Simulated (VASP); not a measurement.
These are LDA (Ceperley-Alder, Perdew-Zunger), VASP's LDA PAW potentials (set 64) (plane waves; VASP) values and carry that method's errors.

VASP ran on this input.

File KPOINTS:
```
Automatic
0
gamma
6 6 4
```

**INCAR**
```
ALGO=Normal
EDIFF=1E-6
ENCUT=400
ISIF=2
ISMEAR=0
LASPH=.TRUE.
LCHARG=.FALSE.
LORBIT=11
LREAL=.FALSE.
LWAVE=.TRUE.
NELM=100
PREC=Accurate
SIGMA=0.05
SYSTEM=Si
```

File KPOINTS_OPT:
```
k-points along high-symmetry lines
15
Line-mode
Reciprocal
  0.000000   0.000000   0.000000 ! GAMMA
  0.500000   0.500000   0.000000 ! S

  0.000000   0.000000   0.000000 ! GAMMA
  0.000000   0.000000   0.500000 ! Z

  0.000000   0.000000   0.000000 ! GAMMA
  0.500000   0.000000   0.000000 ! X

  0.000000   0.000000   0.000000 ! GAMMA
  0.000000   0.500000   0.000000 ! Y

  0.000000   0.000000   0.000000 ! GAMMA
  0.500000   0.000000   0.500000 ! U

  0.000000   0.000000   0.000000 ! GAMMA
  0.000000   0.500000   0.500000 ! T

  0.500000   0.500000   0.000000 ! S
  0.500000   0.500000   0.500000 ! R

  0.000000   0.000000   0.500000 ! Z
  0.500000   0.500000   0.500000 ! R
```

**POSCAR**
```
Si
1
    3.9050801881     0.0000000000     0.0000000000
    0.0000000000     3.9050801881     0.0000000000
    0.0000000000     0.0000000000     5.2966163031
Si
4
Direct
  0.0000000000   0.0000000000   0.0000000000
  0.5000000000   0.0000000000   0.2500000000
  0.5000000000   0.5000000000   0.5000000000
  0.0000000000   0.5000000000   0.7500000000
```

POTCAR, in this order: Si (LDA.64 set). Program: vasp_std.

Output

File OUTCAR:
```
 ion  position               nearest neighbor table
   1  0.000  0.000  0.000-   2 2.36   4 2.36   4 2.36   2 2.36
   2  0.500  0.000  0.250-   1 2.36   3 2.36   3 2.36   1 2.36
   3  0.500  0.500  0.500-   2 2.36   4 2.36   2 2.36   4 2.36
   4  0.000  0.500  0.750-   1 2.36   3 2.36   1 2.36   3 2.36
  LATTYP: Found a simple tetragonal cell.
 ALAT       =     3.9050801881
 C/A-ratio  =     1.3563399592
 Subroutine PRICEL returns following result:
  LATTYP: Found a body centered tetragonal cell.
 ALAT       =     3.9050801881
 C/A-ratio  =     1.3563399592
 Subroutine GETGRP returns: Found 16 space group operations
The static configuration has the point symmetry D_2d.
 The point group associated with its full space group is D_4h.
The dynamic configuration has the point symmetry D_2d.
 Subroutine INISYM returns: Found 16 space group operations
 Subroutine IBZKPT returns following result:
 Found     30 irreducible k-points:

 Following reciprocal coordinates:
            Coordinates               Weight
  0.000000  0.000000  0.000000      1.000000
  0.166667  0.000000  0.000000      4.000000
  0.333333  0.000000  0.000000      4.000000
  0.500000  0.000000  0.000000      2.000000
  0.166667  0.166667  0.000000      4.000000
  0.333333  0.166667  0.000000      8.000000
  0.500000  0.166667  0.000000      4.000000
  0.333333  0.333333  0.000000      4.000000
  0.500000  0.333333  0.000000      4.000000
  0.500000  0.500000  0.000000      1.000000
  0.000000  0.000000  0.250000      2.000000
  0.166667  0.000000  0.250000      8.000000
  0.333333  0.000000  0.250000      8.000000
  0.500000  0.000000  0.250000      4.000000
  0.166667  0.166667  0.250000      8.000000
  0.333333  0.166667  0.250000     16.000000
  0.500000  0.166667  0.250000      8.000000
  0.333333  0.333333  0.250000      8.000000
  0.500000  0.333333  0.250000      8.000000
  0.500000  0.500000  0.250000      2.000000
  0.000000  0.000000  0.500000      1.000000
  0.166667  0.000000  0.500000      4.000000
  0.333333  0.000000  0.500000      4.000000
  0.500000  0.000000  0.500000      2.000000
  0.166667  0.166667  0.500000      4.000000
  0.333333  0.166667  0.500000      8.000000
  0.500000  0.166667  0.500000      4.000000
  0.333333  0.333333  0.500000      4.000000
  0.500000  0.333333  0.500000      4.000000
  0.500000  0.500000  0.500000      1.000000
   k-points           NKPTS =     30   k-points in BZ     NKDIM =     30   number of bands    NBANDS=     12
   number of dos      NEDOS =    301   number of ions     NIONS =      4
   total plane-waves  NPLWV =  28224
   dimension x,y,z NGX =    28 NGY =   28 NGZ =   36
   dimension x,y,z NGXF=    56 NGYF=   56 NGZF=   72
   ions per type =               4
   PREC   = accura    normal or accurate (medium, high low for compatibility)
   ISTART =      0    job   : 0-new  1-cont  2-samecut
   ICHARG =      2    charge: 1-file 2-atom 10-const
   ISPIN  =      1    spin polarized calculation?
   LNONCOLLINEAR =      F non collinear calculations
   LSORBIT =      F    spin-orbit coupling
   INIWAV =      1    electr: 0-lowe 1-rand  2-diag
   ENCUT  =  400.0 eV  29.40 Ry    5.42 a.u.   6.37  6.37  8.64*2*pi/ulx,y,z
   NELM   =    100;   NELMIN=  2; NELMDL= -5     # of ELM steps
   EDIFF  = 0.1E-05   stopping-criterion for ELM
   LREAL  =      F    real-space projection
   NLSPLINE    = F    spline interpolate recip. space projectors
   LMAXMIX     =    2 max onsite mixed and CHGCAR
   VOSKOWN=      0    Vosko Wilk Nusair interpolation
   EDIFFG = 0.1E-04   stopping-criterion for IOM
   NSW    =      0    number of steps for IOM
   NBLOCK =      1;   KBLOCK =      1    inner block; outer block
...
```

File OSZICAR:
```
       N       E                     dE             d eps       ncg     rms          rms(c)
DAV:   1     0.212017182204E+02    0.21202E+02   -0.52477E+03   720   0.863E+02
DAV:   2    -0.223477050634E+02   -0.43549E+02   -0.40201E+02  1028   0.127E+02
DAV:   3    -0.242641073902E+02   -0.19164E+01   -0.18917E+01   940   0.262E+01
DAV:   4    -0.242960130676E+02   -0.31906E-01   -0.31845E-01   868   0.412E+00
DAV:   5    -0.242967934789E+02   -0.78041E-03   -0.78014E-03   900   0.563E-01    0.698E+00
DAV:   6    -0.239455200036E+02    0.35127E+00   -0.17709E-01   816   0.229E+00    0.420E+00
DAV:   7    -0.237843111955E+02    0.16121E+00   -0.34184E-01   812   0.320E+00    0.294E-01
DAV:   8    -0.237846150382E+02   -0.30384E-03   -0.21357E-02   860   0.983E-01    0.894E-02
DAV:   9    -0.237844916851E+02    0.12335E-03   -0.82587E-04   856   0.179E-01    0.814E-02
DAV:  10    -0.237845186992E+02   -0.27014E-04   -0.59888E-05   868   0.551E-02    0.749E-02
DAV:  11    -0.237845192255E+02   -0.52629E-06   -0.30512E-06   824   0.126E-02
   1 F= -.23784519E+02 E0= -.23784403E+02  d E =-.232278E-03
       N       E                     dE             ncg
       N       E                     dE             ncg
       N       E                     dE             ncg
       N       E                     dE             ncg
```

OUTCAR:
```
------------------------ aborting loop because EDIFF is reached ----------------------------------------
  FORCE on cell =-STRESS in cart. coord.  units (eV):
  Direction    XX          YY          ZZ          XY          YZ          ZX
  --------------------------------------------------------------------------------------
  Total       -1.7087547     -1.7087547      0.0195900      0.0000000      0.0000000      0.0000000
  in kB      -33.8947076    -33.8947076      0.3885853      0.0000000      0.0000000      0.0000000
  external PRESSURE =     -22.4669433 kB  Pullay stress =       0.0000000 kB
  volume of cell :       80.77
      direct lattice vectors                 reciprocal lattice vectors
     3.905080188  0.000000000  0.000000000     0.256076688  0.000000000  0.000000000
     0.000000000  3.905080188  0.000000000     0.000000000  0.256076688  0.000000000
     0.000000000  0.000000000  5.296616303     0.000000000  0.000000000  0.188799781
 POSITION                                       TOTAL-FORCE (eV/Angst)
 -----------------------------------------------------------------------------------
      0.00000      0.00000      0.00000         0.000000      0.000000      0.000000
      1.95254      0.00000      1.32415         0.000000     -0.000000      0.000000
      1.95254      1.95254      2.64831         0.000000      0.000000     -0.000000
      0.00000      1.95254      3.97246        -0.000000     -0.000000      0.000000
 -----------------------------------------------------------------------------------
    total drift:                               -0.000000      0.000000      0.000000
  FREE ENERGIE OF THE ION-ELECTRON SYSTEM (eV)
  ---------------------------------------------------
  free  energy   TOTEN  =       -23.7845192255 eV

  energy  without entropy=      -23.7842869480  energy(sigma->0) =      -23.78440309

 total charge

# of ion       s       p       d       tot
------------------------------------------
    1        0.758   0.940   0.000   1.698
    2        0.758   0.940   0.000   1.698
    3        0.758   0.940   0.000   1.698
    4        0.758   0.940   0.000   1.698
--------------------------------------------------
tot          3.033   3.760   0.000   6.794
```
(Selected blocks of OUTCAR.)

The compound is Si in the diamond structure. This cell is a film held at an in-plane strain of +2 % and +2 %.
